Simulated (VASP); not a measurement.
# ThSb (P-6m2) in VASP: further runs

Runs on ThSb. Level: PBEsol. Tasks: single point, relaxation of shape and atoms at fixed volume.

All numbers are computed with VASP 6.6.1; they aren't measurements. Logs are shortened: lines on timing, memory, paths and dates and some standing lists are left out, and cuts for length are marked.

## 1. The cell of the first run

The structure is hexagonal, space group P-6m2 (No. 187). The conventional cell has a = 4.395 Å, b = 4.395 Å, c = 4.289 Å, α = 90.00°, β = 90.00°, γ = 120.00°. Th (site symmetry -6m2) has 6 Sb at 3.32 Å and 8 Th at 4.29 to 4.40 Å within 4.4 Å. Sb (site symmetry -6m2) has 6 Th at 3.32 Å and 8 Sb at 4.29 to 4.40 Å within 4.4 Å.

## 2. Single point, PBEsol

INCAR reads:

```
ALGO = Normal ; EDIFF = 1E-7
ENCUT = 520 ; GGA = PS
ISIF = 2 ; ISMEAR = 0
LASPH = T ; LCHARG = F
LREAL = F ; LWAVE = F
NBANDS = 16 ; NELM = 100
PREC = Accurate ; SIGMA = 0.05
```

KPOINTS reads:

```
k-points
0
Gamma
  6 6 4
```

POSCAR reads:

```
ThSb
1.0
    4.3950531098      0.0000000000      0.0000000000
   -2.1975265549      3.8062276441      0.0000000000
    0.0000000000      0.0000000000      4.2893540861
Th Sb
1 1
Direct
    0.0000000000      0.0000000000      0.0000000000
    0.6666666667      0.3333333333      0.5000000000
```

Potentials or basis: VASP PAW PBE potentials, release 64 (Th, Sb).

The run is started by

```bash
$ cat potpaw_PBE.64/Th/POTCAR potpaw_PBE.64/Sb/POTCAR > POTCAR
$ mpirun -np 1 vasp_std > vasp.out
```

OUTCAR:

```text
EDIFF = 1E-7
   ENCUT = 520
   GGA = PS
   ISIF = 2
   ISMEAR = 0
   LASPH = T
   LREAL = F
   NELM = 100
   PREC = Accurate

 ion  position               nearest neighbor table
   1  0.000  0.000  0.000-   2 3.32   2 3.32   2 3.32   2 3.32   2 3.32   2 3.32
   2  0.667  0.333  0.500-   1 3.32   1 3.32   1 3.32   1 3.32   1 3.32   1 3.32

  LATTYP: Found a hexagonal cell.
 ALAT       =     4.3950531098
 C/A-ratio  =     0.9759504559

  Lattice vectors:

 A1 = (   4.3950531098,   0.0000000000,   0.0000000000)
 A2 = (  -2.1975265549,   3.8062276441,   0.0000000000)
 A3 = (   0.0000000000,   0.0000000000,   4.2893540861)

Analysis of symmetry for initial positions (statically):
=====================================================================
 Subroutine PRICEL returns:
 Original cell was already a primitive cell.

 Routine SETGRP: Setting up the symmetry group for a
 hexagonal supercell.

 Subroutine GETGRP returns: Found 12 space group operations
 (whereof 12 operations were pure point group operations)
 out of a pool of 24 trial point group operations.

The static configuration has the point symmetry D_3h.

Analysis of symmetry for dynamics (positions and initial velocities):
=====================================================================
 Subroutine PRICEL returns:
 Original cell was already a primitive cell.

 Routine SETGRP: Setting up the symmetry group for a
 hexagonal supercell.

 Subroutine GETGRP returns: Found 12 space group operations
 (whereof 12 operations were pure point group operations)
 out of a pool of 24 trial point group operations.

The dynamic configuration has the point symmetry D_3h.

 Subroutine INISYM returns: Found 12 space group operations
 (whereof 12 operations are pure point group operations),
 and found     1 'primitive' translations

----------------------------------------------------------------------------------------

                                     Primitive cell

  volume of cell :      71.7548

  direct lattice vectors                    reciprocal lattice vectors
     4.395053110  0.000000000  0.000000000     0.227528536  0.131363662  0.000000000
    -2.197526555  3.806227644  0.000000000     0.000000000  0.262727323  0.000000000
     0.000000000  0.000000000  4.289354086     0.000000000  0.000000000  0.233135335

  length of vectors
     4.395053110  4.395053110  4.289354086     0.262727323  0.262727323  0.233135335

  position of ions in fractional coordinates (direct lattice)
     0.000000000  0.000000000  0.000000000
     0.666666667  0.333333333  0.500000000

  ion indices of the primitive-cell ions
   primitive index   ion index
                 1           1
                 2           2

----------------------------------------------------------------------------------------

 KPOINTS: k-points

Automatic generation of k-mesh.
 Grid dimensions read from file:
 generate k-points for:    6    6    4

 Generating k-lattice:

  Cartesian coordinates                     Fractional coordinates (reciprocal lattice)
     0.037921423  0.021893944  0.000000000     0.166666667  0.000000000  0.000000000
     0.000000000  0.043787887  0.000000000     0.000000000  0.166666667  0.000000000
     0.000000000  0.000000000  0.058283834     0.000000000  0.000000000  0.250000000

  Length of vectors
     0.043787887  0.043787887  0.058283834

  Shift w.r.t. Gamma in fractional coordinates (k-lattice)
     0.000000000  0.000000000  0.000000000

 Subroutine IBZKPT returns following result:
 ===========================================

 Found     21 irreducible k-points:

 Following reciprocal coordinates:
            Coordinates               Weight
  0.000000  0.000000  0.000000      1.000000
  0.166667  0.000000  0.000000      6.000000
  0.333333 -0.000000  0.000000      6.000000
  0.500000 -0.000000  0.000000      3.000000
  0.166667  0.166667  0.000000      6.000000
  0.333333  0.166667  0.000000     12.000000
[... 13 lines left out ...]
  0.333333  0.166667  0.500000     12.000000
  0.333333  0.333333  0.500000      2.000000
   k-points           NKPTS =     21   k-points in BZ     NKDIM =     21   number of bands    NBANDS=     16
   number of dos      NEDOS =    301   number of ions     NIONS =      2
   total plane-waves  NPLWV =  41472
   dimension x,y,z NGX =    36 NGY =   36 NGZ =   32
   dimension x,y,z NGXF=    72 NGYF=   72 NGZF=   64
   ions per type =               1   1
   NGX,Y,Z   is equivalent  to a cutoff of  13.62, 13.62, 12.40 a.u.
   NGXF,Y,Z  is equivalent  to a cutoff of  27.23, 27.23, 24.80 a.u.
 SYSTEM =  unknown system
   PREC   = accura    normal or accurate (medium, high low for compatibility)
   ISTART =      0    job   : 0-new  1-cont  2-samecut
   ICHARG =      2    charge: 1-file 2-atom 10-const
   ISPIN  =      1    spin polarized calculation?
   LNONCOLLINEAR =      F non collinear calculations
   LSORBIT =      F    spin-orbit coupling
   LASPH  =      T    aspherical Exc in radial PAW
   ENCUT  =  520.0 eV  38.22 Ry    6.18 a.u.   8.17  8.17  7.98*2*pi/ulx,y,z
   NELM   =    100;   NELMIN=  2; NELMDL= -5     # of ELM steps
   EDIFF  = 0.1E-06   stopping-criterion for ELM
   LREAL  =      F    real-space projection
   EDIFFG = 0.1E-05   stopping-criterion for IOM
   NSW    =      0    number of steps for IOM
   IBRION =     -1    ionic relax: 0-MD 1-quasi-New 2-CG
   NFREE  =      0    steps in history (QN), initial steepest desc. (CG)
   ISIF   =      2    stress and relaxation
   ISYM   =      2    0-nonsym 1-usesym 2-fastsym
   POTIM  = 0.5000    time-step for ionic-motion
   TEBEG  =    0.0;   TEEND  =   0.0 temperature during run
   PSTRESS=    0.0 pullay stress
   NELECT =      17.0000    total number of electrons
   NUPDOWN=      -1.0000    fix difference up-down
   EMIN   =  10.00;   EMAX   =-10.00  energy-range for DOS
   EFERMI =   0.00;   METHOD = LEGACY
   ISMEAR =     0;   SIGMA  =   0.05  broadening in eV -4-tet -1-fermi 0-gaus
   EFERMI_NEDOS =   21; number of points for ismear=-14 and -15
   IALGO  =     38    algorithm
   IMIX   =      4    mixing-type and parameters
     AMIX     =   0.40;   BMIX     =  1.00
     AMIX_MAG =   1.60;   BMIX_MAG =  1.00
  volume/ion in A,a.u.               =      35.88       242.11
  Fermi-wavevector in a.u.,A,eV,Ry     =   1.012996  1.914284 13.961755  1.026160
  Thomas-Fermi vector in A             =   2.146138
   LORBIT       =      0    0 simple, 1 ext, 2 COOP (PROOUT), +10 PAW based schemes
   GGA     = PS    functional components
   LHFCALC =     F    Hartree Fock is set to
   AEXX    =    0.0000 exact exchange contribution
   IVDW    =     0    specifies the selected vdW correction
   LEPSILON=     F    determine dielectric tensor
   LRPA    =     F    only Hartree local field effects (RPA)
 non-spin polarized calculation
 Gauss-broadening in eV      SIGMA  =   0.05
  energy-cutoff  :      520.00
  volume of cell :       71.75
 maximum number of plane-waves:      1948
 NGX is ok and might be reduce to    36
   NGX = 17   NGY = 17   NGZ = 15

 number of electron      17.0000001 magnetization

 Free energy of the ion-electron system (eV)
  ---------------------------------------------------
  ext. energy  EPLUGINS =         0.00000000
  ---------------------------------------------------
  free energy    TOTEN  =       -13.89306166 eV

  energy without entropy =      -13.88883238  energy(sigma->0) =      -13.89094702

 E-fermi :   5.9726     XC(G=0):  -9.7209

 val. band max:        5.9677330103   @ k =   0.1667   0.0000   0.5000
 cond. band min:       6.0158188640   @ k =   0.1667   0.0000   0.2500
 fundamental gap:      0.0480858538
 Fermi energy:         5.9726155005

 k-point     1 :       0.0000    0.0000    0.0000
  band No.  band energies     occupation
      1     -34.4064      2.00000
      2     -12.0873      2.00000
      3     -12.0873      2.00000
      4     -12.0551      2.00000
      5      -3.7227      2.00000
      6       4.6378      2.00000
[... 8 lines left out ...]
     15       7.8966      0.00000
     16       8.6308      0.00000

 k-point     2 :       0.1667    0.0000    0.0000
  band No.  band energies     occupation
      1     -34.4039      2.00000
      2     -12.1764      2.00000
      3     -12.1064      2.00000
      4     -12.0419      2.00000
      5      -3.4605      2.00000
      6       3.7584      2.00000
[... 8 lines left out ...]
     15       7.9324      0.00000
     16       8.1313      0.00000

 k-point     3 :       0.3333   -0.0000    0.0000
  band No.  band energies     occupation
      1     -34.3989      2.00000
      2     -12.3459      2.00000
      3     -12.1444      2.00000
      4     -12.0155      2.00000
      5      -2.8859      2.00000
      6       2.6530      2.00000
[... 8 lines left out ...]
     15       7.9270      0.00000
     16       8.1271      0.00000

 k-point     4 :       0.5000   -0.0000    0.0000
  band No.  band energies     occupation
      1     -34.3965      2.00000
      2     -12.4267      2.00000
      3     -12.1632      2.00000
      4     -12.0022      2.00000
      5      -2.5579      2.00000
      6       2.1775      2.00000
[... 8 lines left out ...]
     15       7.8741      0.00000
     16       8.2141      0.00000
[... 267 lines left out ...]
 k-point    19 :       0.1667    0.1667    0.5000
  band No.  band energies     occupation
      1     -34.3932      2.00000
      2     -12.3187      2.00000
      3     -12.2329      2.00000
      4     -12.1148      2.00000
      5      -2.5210      2.00000
      6       2.4511      2.00000
[... 8 lines left out ...]
     15       7.7427      0.00000
     16       7.8395      0.00000

 k-point    20 :       0.3333    0.1667    0.5000
  band No.  band energies     occupation
      1     -34.3895      2.00000
      2     -12.3178      2.00000
      3     -12.2763      2.00000
      4     -12.1636      2.00000
      5      -2.6045      2.00000
      6       3.0310      2.00000
[... 8 lines left out ...]
     15       7.7297      0.00000
     16       7.8567      0.00000

 k-point    21 :       0.3333    0.3333    0.5000
  band No.  band energies     occupation
      1     -34.3883      2.00000
      2     -12.2836      2.00000
      3     -12.2621      2.00000
      4     -12.2438      2.00000
      5      -2.6182      2.00000
      6       2.6242      2.00000
[... 8 lines left out ...]
     15       7.7340      0.00000
     16       7.8785      0.00000

------------------------ aborting loop because EDIFF is reached ----------------------------------------

  FORCE on cell =-STRESS in cart. coord.  units (eV):
  Direction    XX          YY          ZZ          XY          YZ          ZX
  --------------------------------------------------------------------------------------
  -------------------------------------------------------------------------------------
  Total       -3.3635065     -3.3635065     -4.2298166      0.0000000     -0.0000000      0.0000000
  in kB      -75.1020989    -75.1020989    -94.4455150      0.0000000     -0.0000000      0.0000000
  external PRESSURE =     -81.5499043 kB  Pullay stress =       0.0000000 kB

 VOLUME and BASIS-vectors are now :
 -----------------------------------------------------------------------------
  energy-cutoff  :      520.00
  volume of cell :       71.75
      direct lattice vectors                 reciprocal lattice vectors
     4.395053110  0.000000000  0.000000000     0.227528536  0.131363662  0.000000000
    -2.197526555  3.806227644  0.000000000     0.000000000  0.262727323  0.000000000
     0.000000000  0.000000000  4.289354086     0.000000000  0.000000000  0.233135335

 POSITION                                       TOTAL-FORCE (eV/Angst)
 -----------------------------------------------------------------------------------
      0.00000      0.00000      0.00000        -0.000000      0.000000      0.000000
      2.19753      1.26874      2.14468         0.000000     -0.000000      0.000000
 -----------------------------------------------------------------------------------
    total drift:                               -0.000000      0.000000     -0.000000

  FREE ENERGIE OF THE ION-ELECTRON SYSTEM (eV)
  ---------------------------------------------------
  free  energy   TOTEN  =       -13.8930616582 eV

  energy  without entropy=      -13.8888323830  energy(sigma->0) =      -13.89094702
```

Run time: 24 s. Hardware: 1 thread of Intel Xeon Platinum 8259CL at 2.50GHz (Skylake/Cascade Lake), shared host; peak memory 0.21 GiB.

What came out:

```
Free energy : -13.8931 eV
Pressure    : -8.2 GPa
```

Stress tensor (GPa, compression positive):
```
-7.51  0.00  0.00
 0.00 -7.51  0.00
 0.00  0.00 -9.44
```

Caveat: the k points lie up to 0.37 Å⁻¹ apart; the PAW data sets were made with another functional, which shifts forces and pressure a little; spin-orbit coupling is left out, which moves the levels of the heavy elements.

## 3. Single point, PBEsol

This run uses another cell than the first one, of 31.32 Å³/atom, 0.873 times its volume.

INCAR reads:

```
SYSTEM = ThSb
ALGO = Normal
EDIFF = 1E-6
ENCUT = 520
GGA = PS
ISIF = 2
ISMEAR = 0
LASPH = .TRUE.
LCHARG = .FALSE.
LREAL = .FALSE.
LWAVE = .FALSE.
NBANDS = 16
NELM = 100
PREC = Accurate
SIGMA = 0.05
```

KPOINTS reads:

```
k-points
0
G
  10 10 8
  0 0 0
```

POSCAR reads:

```
ThSb
1.0
    4.1769176391      0.0000000000      0.0000000000
   -2.0884588195      3.6173167850      0.0000000000
    0.0000000000      0.0000000000      4.1455698908
Th Sb
1 1
Direct
    0.0000000000      0.0000000000      0.0000000000
    0.6666666667      0.3333333333      0.5000000000
```

Potentials or basis: VASP PAW PBE potentials, release 64 (Th, Sb).

The run is started by

```bash
$ cat potpaw_PBE.64/Th/POTCAR potpaw_PBE.64/Sb/POTCAR > POTCAR
$ mpirun -np 1 vasp_std > vasp.out
```

Wall time 41 s (1 thread of Intel Xeon Platinum 8259CL at 2.50GHz (Skylake/Cascade Lake), shared host); peak memory 0.24 GiB.

Results (log left out):

```
Free energy : -14.1691 eV
Pressure    : 0.0 GPa
```

Stress tensor (GPa, compression positive):
```
 0.03  0.00  0.00
 0.00  0.03  0.00
 0.00  0.00 -0.06
```

Levels at points of the mesh, in eV from the Fermi level:
| k point | band 6 | band 7 | band 8 | band 9 | band 10 | band 11 |
| --- | --- | --- | --- | --- | --- | --- |
| (0.00, 0.00, 0.00) | -1.42 | -1.34 | -1.34 | -0.43 | 0.76 | 1.69 |
| (0.50, 0.00, 0.00) | -4.04 | -1.92 | -1.01 | -0.61 | 1.44 | 1.67 |
| (0.00, 0.00, 0.50) | -4.90 | -0.96 | -0.96 | 0.82 | 0.82 | 1.07 |
| (0.50, 0.00, 0.50) | -3.28 | -2.54 | -2.09 | 0.73 | 1.50 | 1.70 |

Caveat: the PAW data sets were made with another functional, which shifts forces and pressure a little; spin-orbit coupling is left out, which moves the levels of the heavy elements.

(Part 1 of 2 ends here.)
